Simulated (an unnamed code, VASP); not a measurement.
# Cross-check of Tl (dimer Tl chain) between VASP and the unnamed code

One calculation is typed for both programs; each brings its own data sets. How far apart do they land? Of the first pair: The structure shown is the start of the unnamed-code relaxation below; VASP solves that cell, so the two are compared at the walk's first step.

Calculated with the unnamed code; plane waves, with VASP 6.6.1 beside it; PBE.

## 1. The structure

The cell holds 2 atoms: 2 Tl. Its edges and angles: a = 7.500 Å, b = 7.500 Å, c = 5.510 Å, α = 90.0°, β = 90.0°, γ = 90.0°. Vacuum lies along a and b. The structure's axis is c.

## 2. The unnamed code: relaxation, PBE

The unnamed code runs on its default PAW (the set named soft_2) files.

The two programs are compared at the cell with which this relaxation starts, whose forces are those of its first step.

input.yaml reads:

```yaml
crystal:
  lattice:
    - [7.5, 0.0, 0.0]
    - [0.0, 7.5, 0.0]
    - [0.0, 0.0, 5.51]
  atoms:
    - { symbol: Tl, position: [0.5, 0.5, 0.0] }
    - { symbol: Tl, position: [0.5, 0.5, 0.45] }
kpoints:
  mp_grid: { grid: [1, 1, 15] }
scf:
  occupations: { method: fermi_dirac, width: 0.05 }
hamiltonian:
  xc: pbe
relax:
  cell: { fix: [a, b, alpha, beta, gamma] }
  max_steps: 60
```

Command:

```sh
$ dft run input.yaml --threads 4 --pin off --max-ram 8192MiB --backend cpu --events-out ev --progress --plain --runs-dir out
```

Numbers of over 12 decimals in the logs are rounded to 6 here.

Log:

```text
Engine: dft, x86_64-unknown-linux-gnu
Pseudopotentials: kind: paw
Pseudopotential: Tl, paw, valence charge 13, recommended cutoff 420 eV (normal), Tl.paw
Functional definition: PBE
  parameter kappa = 0.804
  parameter beta = 0.066725
  exchange = pbe_x(kappa = kappa, mu = beta*pi^2/3)
  correlation = pbe_c(beta = beta)
Crystal: 2 atoms, lattice volume = 309.938 Å³
Basis set: ecut = 420 eV, 6107 PW (Γ), exchange–correlation on 108×108×80 points (8 copies of the dense FFT grid, shifted against one another)
Bands: 17, of which v1, the nominal top of the filled ones, is band 13 counted from 1 (12 counted from 0)
Symmetry: 16 space group operations
Space group: P4/mmm (ITA 123), of the structure as read, at distance tolerance 6.8e-5 Å
k-points: 8 of 15
Non-local potential: Tl, projectors of the file, l = 0: 2, l = 1: 2, l = 2: 2, l = 3: 1
PAW form: soft (Blöchl's): semilocal exchange-correlation on the pseudo side does not see the compensation charge
PAW one-centre angular grid: Tl, 590 points (default); XC on 64 Gauss nodes
Initial density: superposition of atomic densities (neutral atoms: chi_scale 0, normalization atom), corrected by the library's trained network
Initial wavefunctions: pseudopotential atomic-orbital guess
Functional: x = pbe(κ = 0.804, μ = 0.219515), c = pbe(β = 0.066725)
SCF iter   1: F=—  HF=-22885.410235 eV  |F-HF|=—  |Δ(HF+E_count)|=         —  Δρ=1.25e-3  dr2=8.26e-3  ethr=1.77e-3  ⟨swp⟩=5.1  Hψ=700  notcnv=0
preconditioner: auto → LDOS  [insulator: Δε(μ)=0.192 eV  Ē_g=12.161 eV  σ=0.050 eV  W_gap=0.51  n_scr=30 (ndim 8)  ℏωp=10.8 eV  f_vac=0.635  D(μ)=3.57/eV (n_scr^D=18)  ε∞_Penn≈1.8  β→1.0]
SCF iter   2: F=—  HF=-22885.411886 eV  |F-HF|=—  |Δ(HF+E_count)|=   1.65e-3  Δρ=8.87e-4  dr2=4.37e-3  ethr=3.18e-5  ⟨swp⟩=2.0  Hψ=336  notcnv=0
SCF iter   3: F=—  HF=-22885.411050 eV  |F-HF|=—  |Δ(HF+E_count)|=   8.36e-4  Δρ=3.48e-4  dr2=8.24e-4  ethr=1.68e-5  ⟨swp⟩=2.0  Hψ=269  notcnv=0
SCF iter   4: F=—  HF=-22885.410942 eV  |F-HF|=—  |Δ(HF+E_count)|=   1.08e-4  Δρ=1.12e-4  dr2=9.65e-5  ethr=3.17e-6  ⟨swp⟩=2.0  Hψ=242  notcnv=0
SCF iter   5: F=—  HF=-22885.410837 eV  |F-HF|=—  |Δ(HF+E_count)|=   1.05e-4  Δρ=3.43e-5  dr2=7.68e-6  ethr=3.71e-7  ⟨swp⟩=3.0  Hψ=242  notcnv=0
SCF iter   6: F=—  HF=-22885.410835 eV  |F-HF|=—  |Δ(HF+E_count)|=   1.62e-6  Δρ=8.36e-6  dr2=3.33e-7  ethr=2.95e-8  ⟨swp⟩=2.0  Hψ=242  notcnv=0
SCF iter   7: F=-22885.410836 eV  HF=-22885.410836 eV  |F-HF|=1.98e-8  |Δ(HF+E_count)|=   1.41e-7  Δρ=2.20e-6  dr2=2.30e-8  ethr=3.85e-10  ⟨swp⟩=4.9  Hψ=505  notcnv=0
SCF 1 converged in 7 iterations: F = -22885.410836 eV  dr2 = 2.30e-8
  greatest PAW one-centre occupation: 0.964 electrons in one spin orbital (limit 2), on the Tl atom at site 1 (counted from 0), in its partial waves of l = 2
relax step   1: F+E_penalty+E_count = -22885.41083561 eV  Δ(F+E_penalty+E_count) = +0.000e0 eV  max|allowed force component| = 4.286e0 eV/Å  Δτ_max = 0.0000 Å  P = +1.668 GPa  Ω = 309.938 Å³  fix = [a, b, alpha, beta, gamma]  reactions: a +0.214, b +0.214 GPa  (7 SCF iters, dr2 threshold 1.00e-7 eV, accepted)
[...]
relax step   3: F+E_penalty+E_count = -22886.11782770 eV  Δ(F+E_penalty+E_count) = -2.249e-1 eV  max|allowed force component| = 9.876e-3 eV/Å  Δτ_max = 0.0615 Å  P = +0.735 GPa  Ω = 321.782 Å³  energy of the carried Pulay correction = -6.854e-4 eV  fix = [a, b, alpha, beta, gamma]  reactions: a +0.186, b +0.186 GPa  (6 SCF iters, dr2 threshold 2.00e-7 eV, accepted)
[...]
relax step   4: F+E_penalty+E_count = -22886.21399925 eV  Δ(F+E_penalty+E_count) = -9.617e-2 eV  max|allowed force component| = 5.651e-2 eV/Å  Δτ_max = 0.0037 Å  P = +0.209 GPa  Ω = 337.279 Å³  energy of the carried Pulay correction = -1.521e-3 eV  fix = [a, b, alpha, beta, gamma]  reactions: a +0.183, b +0.183 GPa  (6 SCF iters, dr2 threshold 2.00e-7 eV, accepted)
[...]
relax step   5: F+E_penalty+E_count = -22886.21701874 eV  Δ(F+E_penalty+E_count) = -3.019e-3 eV  max|allowed force component| = 2.859e-3 eV/Å  Δτ_max = 0.0045 Å  P = +0.133 GPa  Ω = 340.626 Å³  energy of the carried Pulay correction = -1.693e-3 eV  fix = [a, b, alpha, beta, gamma]  reactions: a +0.182, b +0.182 GPa  (5 SCF iters, dr2 threshold 2.00e-7 eV, accepted)
[...]
relax step   6: F+E_penalty+E_count = -22886.21819532 eV  Δ(F+E_penalty+E_count) = -1.177e-3 eV  max|allowed force component| = 2.864e-3 eV/Å  Δτ_max = 0.0000 Å  P = +0.131 GPa  Ω = 340.626 Å³  fix = [a, b, alpha, beta, gamma]  reactions: a +0.179, b +0.179 GPa  stress off target by 3.44e-2 GPa on what of the cell is left free  SCF on the basis re-selected at this cell (its energy is not comparable with the rows above)  (7 SCF iters)
basis re-selected at this cell: Δ(F+E_penalty+E_count) = -1.177e-3 eV, ΔP = -0.002 GPa vs the last step (what re-selecting the basis moved, of the pressure what is left beyond the Pulay correction that the steps carried, after the strain that the cell walked since its last selection, with what the two solves' SCF thresholds leave and, on support functions, any second-order correction that the steps lacked; it is no measure of the basis error at this ecutwfc). The dense FFT grid was sized anew with the basis: this SCF ran on 54×54×45 points, the steps before it on 54×54×40, so part of this shift can come from that change (see relax.cell in the input reference). [rest of the remark cut]
SCF converged after 7 iterations
Free energy (F): -22886.218195 eV
Harris-Foulkes:  -22886.218195 eV  (|F-HF|=7.28e-12)
Internal energy: -22886.174973 eV  (E = F + TS)
E sigma→0 (E₀):  -22886.196584 eV
Entropy (-TS):   -0.043223 eV (-21.611 meV/atom)
Fermi energy:    -0.719680 eV
--- Per-component energies (eV) ---
  E_band       = -284.808036
  E_kinetic    = 664.886803
  E_local      = -4368.728224  (includes V_loc(G=0)·N_el)
  E_nonlocal   = 634.245859
  E_hartree    = 1804.631328
  E_xc         = -459.295757
  E_vxc        = -280.969961  (∫ρ·V_xc dr)
  E_paw        = -20327.004956  (= ΣΔE_a)
  E_vpaw       = -543.505219  (= ΣTr[D̂ρ^β])
  E_aug_tail   = 0.000067  (compensation charges beyond the density's cutoff)
  E_ewald      = -834.910094
  E_smearing   = -0.043223  (= −TS)
  E_closure    = 0.000000  (closes the sum)
  Σ components = -22886.218195   (vs F -22886.218195, Δ=0.00e0)
--- Forces (eV/Å), atoms counted from 1 ---
  atom   1  Tl     0.00000000     0.00000000     0.00286410
  atom   2  Tl    -0.00000000    -0.00000000    -0.00286410
  max |Σ_I F_I| component: 7.57e-29 eV/Å
--- Stress (GPa, compression-positive) ---
        0.179247       0.000000       0.000000
        0.000000       0.179247      -0.000000
        0.000000      -0.000000       0.034413
  P = ⅓ Tr σ = 0.1310 GPa (1.310 kbar)
--- Relaxed structure (5 steps of the walk, 5 accepted, 1 SCFs on fresh bases) ---
  F+E_penalty+E_count = -22886.21819532 eV   max|allowed force component| = 2.864e-3 eV/Å   (the final SCF, on the basis selected at the relaxed cell)
  cell:  # Å, volume = 340.6265 Å³
    - [7.5, 0, 0]
    - [0, 7.5, 0]
    - [0, 0, 6.055581]
  atoms:
    - { symbol: Tl, position: [0.5, 0.5, -0.025043] }
    - { symbol: Tl, position: [0.5, 0.5, 0.475043] }
```

It took 13 s on 4 threads of Intel Xeon Platinum 8488C (Sapphire Rapids), shared host.

In the SCF lines HF is the Harris–Foulkes energy and dr2 the Hartree energy of the density residual, in eV; the loop may stop once dr2 is under the threshold and the program's other checks hold. Hψ counts applications of the Hamiltonian.

## 3. VASP: single point, PBE, start cell, pair 1

The same cell, functional, mesh and smearing now go to VASP, with its own data sets.

Lines of VASP's logs that name or quote its potential files are left out.

INCAR reads:

```
  PREC = Accurate
  ENCUT = 520
  EDIFF = 1E-7
  ISMEAR = -1
  SIGMA = 0.05
  LREAL = False
  LASPH = True
  NELM = 80
  ALGO = Normal
  ISIF = 2
  LWAVE = False
  LCHARG = True
  GGA = PE
  LELF = True
  LVHAR = True
  NBANDS = 20
```

POSCAR reads:

```
Tl
1.0
    7.5000000000      0.0000000000      0.0000000000
    0.0000000000      7.5000000000      0.0000000000
    0.0000000000      0.0000000000      5.5100000000
Tl
2
Direct
    0.5000000000      0.5000000000      0.0000000000
    0.5000000000      0.5000000000      0.4500000000
```

KPOINTS reads:

```
regular mesh
0
Gamma
  1 1 15
```

Potentials, in the order of the species: Tl_d (PBE family, release 64).

Command:

```sh
$ mpirun -np 1 vasp_std > vasp.out
```

Log:

```text
[banner, memory and clock lines left out]
POSCAR found type information on POSCAR Tl
 POSCAR found :  1 types and       2 ions
 LDA part: xc-table for (Slater+PW92), standard interpolation
 POSCAR, INCAR and KPOINTS ok, starting setup
 FFT: planning ... GRIDC
 FFT: planning ... GRID_SOFT
 FFT: planning ... GRID
 WAVECAR not read
 entering main loop
N       E                     dE             d eps       ncg     rms          rms(c)
DAV:   1     0.149697385179E+03    0.14970E+03   -0.10395E+04   328   0.953E+02
DAV:   2     0.385514113046E+01   -0.14584E+03   -0.14298E+03   356   0.211E+02
DAV:   3    -0.158878266001E+01   -0.54439E+01   -0.54123E+01   372   0.375E+01
DAV:   4    -0.165491760730E+01   -0.66135E-01   -0.65635E-01   372   0.422E+00
DAV:   5    -0.165806220346E+01   -0.31446E-02   -0.31445E-02   428   0.763E-01    0.486E+00
DAV:   6    -0.159621615602E+01    0.61846E-01   -0.36809E-02   332   0.127E+00    0.287E+00
DAV:   7    -0.156530821282E+01    0.30908E-01   -0.61698E-02   320   0.149E+00    0.294E-01
DAV:   8    -0.156481932616E+01    0.48889E-03   -0.66541E-03   336   0.450E-01    0.127E-01
DAV:   9    -0.156513305112E+01   -0.31372E-03   -0.23429E-04   328   0.954E-02    0.448E-02
DAV:  10    -0.156548570316E+01   -0.35265E-03   -0.76469E-04   320   0.128E-01    0.251E-02
DAV:  11    -0.156582103373E+01   -0.33533E-03   -0.96772E-05   336   0.471E-02    0.541E-03
DAV:  12    -0.156587341121E+01   -0.52377E-04   -0.11609E-05   336   0.141E-02    0.402E-03
DAV:  13    -0.156587918337E+01   -0.57722E-05   -0.70760E-06   320   0.106E-02    0.228E-03
DAV:  14    -0.156588536015E+01   -0.61768E-05   -0.16957E-06   336   0.532E-03    0.766E-04
DAV:  15    -0.156588560481E+01   -0.24466E-06   -0.79259E-08   280   0.141E-03    0.339E-04
DAV:  16    -0.156588565133E+01   -0.46521E-07   -0.16373E-08   264   0.675E-04
   1 F= -.15658857E+01 E0= -.15513618E+01  d E =-.290477E-01
```

[end of part 1 of 2]

[Lines on the potential files, build, host, timing and source positions are cut from VASP's logs without a mark.]

[Logs are printed without paths, hosts, clocks, repeated set-up lines and the standing remarks that a program may print on its own settings, such as how far it seeks lower states.]

[Hosts, paths, dates, database ids (printed as entryN), source tags and the programs' standing remarks are cut or masked in the printed files.]

[VASP runs that did not converge can be left out without a line of their own.]
